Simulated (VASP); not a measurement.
# Si (P6_3/mmc) in VASP: notebook

Runs on Si. Level: RPBE. Tasks: single point.

All numbers are computed with VASP 6.6.1; they aren't measurements. Logs are shortened: lines on timing, memory, paths and dates and some standing lists are left out, and cuts for length are marked.

## Step 1: The cell of the first run

The structure is hexagonal, space group P6_3/mmc (No. 194). The conventional cell has a = 2.712 Å, b = 2.712 Å, c = 4.573 Å, α = 90.00°, β = 90.00°, γ = 120.00°. Within 3.6 Å of Si (site symmetry -6m2) lie 12 Si at 2.71 to 2.77 Å.

This isn't the form of Si at room conditions, which is diamond.

## Step 2: Single point, RPBE

The input, INCAR:

```
ALGO = Normal ; EDIFF = 1E-6
ENCUT = 520 ; GGA = RP
ISIF = 2 ; ISMEAR = -1
LASPH = True ; LCHARG = True
LELF = True ; LREAL = False
LVHAR = True ; LWAVE = False
NBANDS = 11 ; NELM = 80
PREC = Accurate ; SIGMA = 0.1
```

The input, KPOINTS:

```
k-points
0
Gamma
  13 13 7
```

The input, POSCAR:

```
Si
1.0
    2.7124274688      0.0000000000      0.0000000000
   -1.3562137344      2.3490310939      0.0000000000
    0.0000000000      0.0000000000      4.5727639650
Si
2
Direct
    0.3333333333      0.6666666667      0.2500000000
    0.6666666667      0.3333333333      0.7500000000
```

Potentials or basis: VASP PAW PBE potentials, release 64 (Si).

Launch:

```console
> cat potpaw_PBE.64/Si/POTCAR > POTCAR
> mpirun -np 1 vasp_std > vasp.out
```

OUTCAR:

```text
EDIFF = 1E-6
   ENCUT = 520
   GGA = RP
   ISIF = 2
   ISMEAR = -1
   LASPH = True
   LREAL = False
   NELM = 80
   PREC = Accurate

 ion  position               nearest neighbor table
   1  0.333  0.667  0.250-   2 2.77   2 2.77   2 2.77   2 2.77   2 2.77   2 2.77
   2  0.667  0.333  0.750-   1 2.77   1 2.77   1 2.77   1 2.77   1 2.77   1 2.77

  LATTYP: Found a hexagonal cell.
 ALAT       =     2.7124274688
 C/A-ratio  =     1.6858566792

  Lattice vectors:

 A1 = (   2.7124274688,   0.0000000000,   0.0000000000)
 A2 = (  -1.3562137344,   2.3490310939,   0.0000000000)
 A3 = (   0.0000000000,   0.0000000000,   4.5727639650)

Analysis of symmetry for initial positions (statically):
=====================================================================
 Subroutine PRICEL returns:
 Original cell was already a primitive cell.

 Routine SETGRP: Setting up the symmetry group for a
 hexagonal supercell.

 Subroutine GETGRP returns: Found 24 space group operations
 (whereof 12 operations were pure point group operations)
 out of a pool of 24 trial point group operations.

The static configuration has the point symmetry D_3d.
 The point group associated with its full space group is D_6h.

Analysis of symmetry for dynamics (positions and initial velocities):
=====================================================================
 Subroutine PRICEL returns:
 Original cell was already a primitive cell.

 Routine SETGRP: Setting up the symmetry group for a
 hexagonal supercell.

 Subroutine GETGRP returns: Found 24 space group operations
 (whereof 12 operations were pure point group operations)
 out of a pool of 24 trial point group operations.

The dynamic configuration has the point symmetry D_3d.
 The point group associated with its full space group is D_6h.

 Subroutine INISYM returns: Found 24 space group operations
 (whereof 12 operations are pure point group operations),
 and found     1 'primitive' translations

----------------------------------------------------------------------------------------

                                     Primitive cell

  volume of cell :      29.1357

  direct lattice vectors                    reciprocal lattice vectors
     2.712427469  0.000000000  0.000000000     0.368673453  0.212853717  0.000000000
    -1.356213734  2.349031094  0.000000000     0.000000000  0.425707434  0.000000000
     0.000000000  0.000000000  4.572763965     0.000000000  0.000000000  0.218686118

  length of vectors
     2.712427469  2.712427469  4.572763965     0.425707434  0.425707434  0.218686118

  position of ions in fractional coordinates (direct lattice)
     0.333333333  0.666666667  0.250000000
     0.666666667  0.333333333  0.750000000

  ion indices of the primitive-cell ions
   primitive index   ion index
                 1           1
                 2           2

----------------------------------------------------------------------------------------

 KPOINTS: k-points

Automatic generation of k-mesh.
 Grid dimensions read from file:
 generate k-points for:   13   13    7

 Generating k-lattice:

  Cartesian coordinates                     Fractional coordinates (reciprocal lattice)
     0.028359496  0.016373363  0.000000000     0.076923077  0.000000000  0.000000000
     0.000000000  0.032746726  0.000000000     0.000000000  0.076923077  0.000000000
     0.000000000  0.000000000  0.031240874     0.000000000  0.000000000  0.142857143

  Length of vectors
     0.032746726  0.032746726  0.031240874

  Shift w.r.t. Gamma in fractional coordinates (k-lattice)
     0.000000000  0.000000000  0.000000000

 Subroutine IBZKPT returns following result:
 ===========================================

 Found     84 irreducible k-points:

 Following reciprocal coordinates:
            Coordinates               Weight
  0.000000  0.000000  0.000000      1.000000
  0.076923  0.000000  0.000000      6.000000
  0.153846 -0.000000  0.000000      6.000000
  0.230769 -0.000000  0.000000      6.000000
  0.307692 -0.000000  0.000000      6.000000
  0.384615  0.000000  0.000000      6.000000
[... 16 lines left out ...]
  0.076923  0.000000  0.142857     12.000000
  0.153846 -0.000000  0.142857     12.000000
 [... further k-points ...]
   k-points           NKPTS =     84   k-points in BZ     NKDIM =     84   number of bands    NBANDS=     11
   number of dos      NEDOS =    301   number of ions     NIONS =      2
   total plane-waves  NPLWV =  14400
   dimension x,y,z NGX =    20 NGY =   20 NGZ =   36
   dimension x,y,z NGXF=    40 NGYF=   40 NGZF=   72
   ions per type =               2
   NGX,Y,Z   is equivalent  to a cutoff of  12.26, 12.26, 13.09 a.u.
   NGXF,Y,Z  is equivalent  to a cutoff of  24.52, 24.52, 26.18 a.u.
 SYSTEM =  unknown system
   PREC   = accura    normal or accurate (medium, high low for compatibility)
   ISTART =      0    job   : 0-new  1-cont  2-samecut
   ICHARG =      2    charge: 1-file 2-atom 10-const
   ISPIN  =      1    spin polarized calculation?
   LNONCOLLINEAR =      F non collinear calculations
   LSORBIT =      F    spin-orbit coupling
   LASPH  =      T    aspherical Exc in radial PAW
   ENCUT  =  520.0 eV  38.22 Ry    6.18 a.u.   5.04  5.04  8.50*2*pi/ulx,y,z
   NELM   =     80;   NELMIN=  2; NELMDL= -5     # of ELM steps
   EDIFF  = 0.1E-05   stopping-criterion for ELM
   LREAL  =      F    real-space projection
   EDIFFG = 0.1E-04   stopping-criterion for IOM
   NSW    =      0    number of steps for IOM
   IBRION =     -1    ionic relax: 0-MD 1-quasi-New 2-CG
   NFREE  =      0    steps in history (QN), initial steepest desc. (CG)
   ISIF   =      2    stress and relaxation
   ISYM   =      2    0-nonsym 1-usesym 2-fastsym
   POTIM  = 0.5000    time-step for ionic-motion
   TEBEG  =    0.0;   TEEND  =   0.0 temperature during run
   PSTRESS=    0.0 pullay stress
   NELECT =       8.0000    total number of electrons
   NUPDOWN=      -1.0000    fix difference up-down
   EMIN   =  10.00;   EMAX   =-10.00  energy-range for DOS
   EFERMI =   0.00;   METHOD = LEGACY
   ISMEAR =    -1;   SIGMA  =   0.10  broadening in eV -4-tet -1-fermi 0-gaus
   EFERMI_NEDOS =   21; number of points for ismear=-14 and -15
   IALGO  =     38    algorithm
   IMIX   =      4    mixing-type and parameters
     AMIX     =   0.40;   BMIX     =  1.00
     AMIX_MAG =   1.60;   BMIX_MAG =  1.00
  volume/ion in A,a.u.               =      14.57        98.31
  Fermi-wavevector in a.u.,A,eV,Ry     =   1.064052  2.010767 15.404612  1.132207
  Thomas-Fermi vector in A             =   2.199558
   LORBIT       =      0    0 simple, 1 ext, 2 COOP (PROOUT), +10 PAW based schemes
   GGA     = RP    functional components
   LHFCALC =     F    Hartree Fock is set to
   AEXX    =    0.0000 exact exchange contribution
   IVDW    =     0    specifies the selected vdW correction
   LEPSILON=     F    determine dielectric tensor
   LRPA    =     F    only Hartree local field effects (RPA)
 non-spin polarized calculation
  energy-cutoff  :      520.00
  volume of cell :       29.14
 maximum number of plane-waves:       797
   NGX = 11   NGY = 11   NGZ = 17

 number of electron       8.0000000 magnetization

 Free energy of the ion-electron system (eV)
  ---------------------------------------------------
  ext. energy  EPLUGINS =         0.00000000
  ---------------------------------------------------
  free energy    TOTEN  =        -9.25030753 eV

  energy without entropy =       -9.22702089  energy(sigma->0) =       -9.23866421

 E-fermi :  10.1505     XC(G=0): -11.1559

 val. band max:       10.0737356723   @ k =   0.4615   0.0000   0.1429
 cond. band min:      10.2700039241   @ k =   0.4615   0.0769   0.0000
 fundamental gap:      0.1962682518
 Fermi energy:        10.1505498506

 k-point     1 :       0.0000    0.0000    0.0000
  band No.  band energies     occupation
      1      -4.2401      2.00000
      2       2.1349      2.00000
      3       3.1031      2.00000
      4      18.8113      0.00000
      5      18.8113      0.00000
      6      20.1405      0.00000
      7      20.1405      0.00000
      8      20.6479      0.00000
      9      21.0512      0.00000
     10      23.1174      0.00000
     11      23.8658      0.00000

 k-point     2 :       0.0769    0.0000    0.0000
  band No.  band energies     occupation
      1      -4.0842      2.00000
      2       2.2890      2.00000
      3       3.2504      2.00000
      4      16.7564      0.00000
      5      17.7589      0.00000
      6      19.5611      0.00000
      7      20.5647      0.00000
      8      21.1970      0.00000
      9      21.8937      0.00000
     10      22.0528      0.00000
     11      23.0269      0.00000

 k-point     3 :       0.1538   -0.0000    0.0000
  band No.  band energies     occupation
      1      -3.6171      2.00000
      2       2.7500      2.00000
      3       3.6918      2.00000
      4      13.7504      0.00000
      5      16.4668      0.00000
      6      18.4666      0.00000
      7      19.3563      0.00000
      8      19.7526      0.00000
      9      21.0627      0.00000
     10      22.6367      0.00000
     11      22.6768      0.00000
[... 267 lines left out ...]
 k-point    23 :       0.0769    0.0000    0.1429
  band No.  band energies     occupation
      1      -3.9426      2.00000
      2       0.9178      2.00000
      3       4.8765      2.00000
      4      16.8467      0.00000
      5      17.8772      0.00000
      6      18.1403      0.00000
      7      20.0243      0.00000
      8      21.1076      0.00000
      9      21.2167      0.00000
     10      22.4991      0.00000
     11      23.1916      0.00000

 k-point    24 :       0.1538   -0.0000    0.1429
  band No.  band energies     occupation
      1      -3.4758      2.00000
      2       1.3756      2.00000
      3       5.3195      2.00000
      4      13.8694      0.00000
      5      16.5874      0.00000
      6      18.0092      0.00000
      7      18.1868      0.00000
      8      19.5888      0.00000
      9      20.4519      0.00000
     10      21.9041      0.00000
     11      23.7781      0.00000

 [... further k-points ...]

------------------------ aborting loop because EDIFF is reached ----------------------------------------

  FORCE on cell =-STRESS in cart. coord.  units (eV):
  Direction    XX          YY          ZZ          XY          YZ          ZX
  --------------------------------------------------------------------------------------
  -------------------------------------------------------------------------------------
  Total       -0.0848895     -0.0848895     -0.0770070     -0.0000000     -0.0000000      0.0000000
  in kB       -4.6680878     -4.6680878     -4.2346270     -0.0000000     -0.0000000      0.0000000
  external PRESSURE =      -4.5236009 kB  Pullay stress =       0.0000000 kB

 VOLUME and BASIS-vectors are now :
 -----------------------------------------------------------------------------
  energy-cutoff  :      520.00
  volume of cell :       29.14
      direct lattice vectors                 reciprocal lattice vectors
     2.712427469  0.000000000  0.000000000     0.368673453  0.212853717  0.000000000
    -1.356213734  2.349031094  0.000000000     0.000000000  0.425707434  0.000000000
     0.000000000  0.000000000  4.572763965     0.000000000  0.000000000  0.218686118

 POSITION                                       TOTAL-FORCE (eV/Angst)
 -----------------------------------------------------------------------------------
     -0.00000      1.56602      1.14319        -0.000000      0.000000      0.000000
      1.35621      0.78301      3.42957         0.000000      0.000000      0.000000
 -----------------------------------------------------------------------------------
    total drift:                               -0.000000      0.000000      0.000000

  FREE ENERGIE OF THE ION-ELECTRON SYSTEM (eV)
  ---------------------------------------------------
  free  energy   TOTEN  =        -9.2503075316 eV

  energy  without entropy=       -9.2270208875  energy(sigma->0) =       -9.23866421
```

Run time: 19 s. Hardware: 1 thread of AMD EPYC 9R45 (Zen 5), shared host; peak memory 0.11 GiB.

Results:

| Item | Value |
| --- | --- |
| Free energy | -9.2503 eV |
| Pressure | -0.5 GPa |
| Band gap on the k mesh | zero (bands 4 and 5 overlap by 11.82 eV) |

Levels at points of the mesh, in eV from the Fermi level:
```
           k point  band 1  band 2  band 3  band 4  band 5  band 6  band 7  band 8  band 9
(0.00, 0.00, 0.00)  -14.39   -8.02   -7.05    8.66    8.66    9.99    9.99   10.50   10.90
```

Caveat: the PAW data sets were made with another functional, which shifts forces and pressure a little.

## Step 3: Single point, RPBE (12.82 Å³/atom)

This run uses another cell than the first one, of 12.82 Å³/atom.

The input, INCAR:

```
SYSTEM = Si
ALGO = Normal ; EDIFF = 1E-7
ENCUT = 520 ; GGA = RP
ISIF = 2 ; ISMEAR = -1
LASPH = .True. ; LCHARG = .False.
LREAL = .False. ; LWAVE = .False.
NBANDS = 11 ; NELM = 100
PREC = Accurate ; SIGMA = 0.1
```

The input, KPOINTS:

```
k-points
0
Gamma
  15 15 8
  0 0 0
```

The input, POSCAR:

```
Si
1.0
    2.5992757670      0.0000000000      0.0000000000
   -1.2996378835      2.2510388457      0.0000000000
    0.0000000000      0.0000000000      4.3820064128
Si
2
Direct
    0.3333333333      0.6666666667      0.2500000000
    0.6666666667      0.3333333333      0.7500000000
```

Potentials or basis: VASP PAW PBE potentials, release 64 (Si).

Launch:

```console
> cat potpaw_PBE.64/Si/POTCAR > POTCAR
> mpirun -np 1 vasp_std > vasp.out
```

Run time: 30 s. Hardware: 1 thread of AMD EPYC 9R45 (Zen 5), shared host; peak memory 0.11 GiB.

It converged, with:

- Free energy: -9.1411 eV
- Pressure: 13.4 GPa
- Band gap on the k mesh: zero (bands 4 and 5 overlap by 13.81 eV)

Stress tensor (GPa, compression positive):
```
13.06  0.00  0.00
 0.00 13.06  0.00
 0.00  0.00 14.09
```

Levels at points of the mesh, in eV from the Fermi level:
```csv
k point,band 1,band 2,band 3,band 4,band 5,band 6,band 7,band 8
"(0.00, 0.00, 0.00)",-15.62,-8.43,-7.92,9.75,9.75,10.76,10.76,11.31
"(0.00, 0.00, 0.50)",-13.74,-13.74,0.72,0.72,11.28,11.28,11.28,11.28
```

Caveat: the cell stands under pressure; the PAW data sets were made with another functional, which shifts forces and pressure a little.

## Step 4: Single point, RPBE (13.40 Å³/atom)

This run uses another cell than the first one, of 13.40 Å³/atom.

The input, INCAR:

```
  ALGO = Normal
  EDIFF = 1E-6
  ENCUT = 520
  GGA = RP
  ISIF = 2
  ISMEAR = -1
  LASPH = True
  LCHARG = False
  LREAL = False
  LWAVE = False
  NBANDS = 11
  NELM = 100
  PREC = Accurate
  SIGMA = 0.1
```

The input, KPOINTS:

```
k-points
0
Gamma
  15 15 8
```

The input, POSCAR:

```
Si
1.0
    2.6380766481      0.0000000000      0.0000000000
   -1.3190383241      2.2846413944      0.0000000000
    0.0000000000      0.0000000000      4.4474191373
Si
2
Direct
    0.3333333333      0.6666666667      0.2500000000
    0.6666666667      0.3333333333      0.7500000000
```

Launch:

```console
> cat potpaw_PBE.64/Si/POTCAR > POTCAR
> mpirun -np 1 vasp_std > vasp.out
```

Wall time 27 s (1 thread of AMD EPYC 9R45 (Zen 5), shared host); peak memory 0.12 GiB.

It converged, with:

* Free energy: -9.2166 eV
* Pressure: 7.5 GPa
* Band gap on the k mesh: zero (bands 4 and 5 overlap by 13.27 eV)

Stress tensor (GPa, compression positive):
```
7.16 0.00 0.00
0.00 7.16 0.00
0.00 0.00 8.32
```

Levels at points of the mesh, in eV from the Fermi level:
```csv
k point,band 1,band 2,band 3,band 4,band 5,band 6,band 7,band 8,band 9
"(0.00, 0.00, 0.00)",-15.19,-8.30,-7.62,9.35,9.35,10.49,10.49,11.15,11.46
"(0.00, 0.00, 0.50)",-13.37,-13.37,0.70,0.70,10.81,10.81,10.81,10.81,12.15
```

Caveat: the cell stands under pressure; the PAW data sets were made with another functional, which shifts forces and pressure a little.

## Step 5: Single point, RPBE (13.99 Å³/atom)

This run uses another cell than the first one, of 13.99 Å³/atom.

The input, INCAR:

```
SYSTEM = Si
PREC = Accurate ; ENCUT = 520
EDIFF = 1E-7 ; ISMEAR = -1
SIGMA = 0.1 ; LREAL = .False.
LASPH = .True. ; NELM = 100
ALGO = Normal ; ISIF = 2
LWAVE = .False. ; LCHARG = .True.
GGA = RP ; LELF = .True.
LVHAR = .True. ; NBANDS = 11
```

The input, KPOINTS:

```
regular mesh
0
Gamma
  15 15 8
  0 0 0
```

The input, POSCAR:

```
Si
1.0
    2.6757685498      0.0000000000      0.0000000000
   -1.3378842749      2.3172835387      0.0000000000
    0.0000000000      0.0000000000      4.5109622815
Si
2
Direct
    0.3333333333      0.6666666667      0.2500000000
    0.6666666667      0.3333333333      0.7500000000
```

Potentials or basis: VASP PAW PBE potentials, release 64 (Si).

Launch:

```console
> cat potpaw_PBE.64/Si/POTCAR > POTCAR
> mpirun -np 1 vasp_std > vasp.out
```

OUTCAR:

```text
SYSTEM = Si
   PREC = Accurate
   ENCUT = 520
   EDIFF = 1E-7
   ISMEAR = -1
   LREAL = .False.
   LASPH = .True.
   NELM = 100
   ISIF = 2
   GGA = RP

 ion  position               nearest neighbor table
   1  0.333  0.667  0.250-   2 2.73   2 2.73   2 2.73   2 2.73   2 2.73   2 2.73
   2  0.667  0.333  0.750-   1 2.73   1 2.73   1 2.73   1 2.73   1 2.73   1 2.73

  LATTYP: Found a hexagonal cell.
 ALAT       =     2.6757685498
 C/A-ratio  =     1.6858566791

  Lattice vectors:

[... 524 lines left out ...]

------------------------ aborting loop because EDIFF is reached ----------------------------------------

  FORCE on cell =-STRESS in cart. coord.  units (eV):
  Direction    XX          YY          ZZ          XY          YZ          ZX
  --------------------------------------------------------------------------------------
  -------------------------------------------------------------------------------------
  Total        0.4379312      0.4379312      0.6570797      0.0000000      0.0000000     -0.0000000
  in kB       25.0853131     25.0853131     37.6384462      0.0000000      0.0000000     -0.0000000
  external PRESSURE =      29.2696908 kB  Pullay stress =       0.0000000 kB

 VOLUME and BASIS-vectors are now :
 -----------------------------------------------------------------------------
  energy-cutoff  :      520.00
  volume of cell :       27.97
      direct lattice vectors                 reciprocal lattice vectors
     2.675768550  0.000000000  0.000000000     0.373724402  0.215769884  0.000000000
    -1.337884275  2.317283539  0.000000000     0.000000000  0.431539768  0.000000000
     0.000000000  0.000000000  4.510962282     0.000000000  0.000000000  0.221682191

 POSITION                                       TOTAL-FORCE (eV/Angst)
 -----------------------------------------------------------------------------------
     -0.00000      1.54486      1.12774        -0.000000     -0.000000      0.000000
      1.33788      0.77243      3.38322         0.000000      0.000000      0.000000
 -----------------------------------------------------------------------------------
    total drift:                               -0.000000      0.000000     -0.000000

  FREE ENERGIE OF THE ION-ELECTRON SYSTEM (eV)
  ---------------------------------------------------
  free  energy   TOTEN  =        -9.2540991434 eV

  energy  without entropy=       -9.2289466348  energy(sigma->0) =       -9.24152289
```

stdout:

```text
POSCAR found type information on POSCAR Si
 POSCAR found :  1 types and       2 ions
 scaLAPACK will be used
 -----------------------------------------------------------------------------
|                                                                             |
|                                                                             |
|     You enforced a specific xc type in the INCAR file but a different       |
|     I HOPE YOU KNOW WHAT YOU ARE DOING!                                     |
|                                                                             |
 -----------------------------------------------------------------------------

 LDA part: xc-table for (Slater+PW92), standard interpolation
 POSCAR, INCAR and KPOINTS ok, starting setup
 FFT: planning ... GRIDC
 FFT: planning ... GRID_SOFT
 FFT: planning ... GRID
 WAVECAR not read
 entering main loop
```

Wall time 31 s (1 thread of AMD EPYC 9R45 (Zen 5), shared host); peak memory 0.12 GiB.

Results:

| Property | Result |
| --- | --- |
| Free energy | -9.2541 eV |
| Pressure | 2.9 GPa |
| Band gap on the k mesh | zero (bands 4 and 5 overlap by 12.72 eV) |

Caveat: the PAW data sets were made with another functional, which shifts forces and pressure a little.

(Continued in part 2 of 2.)
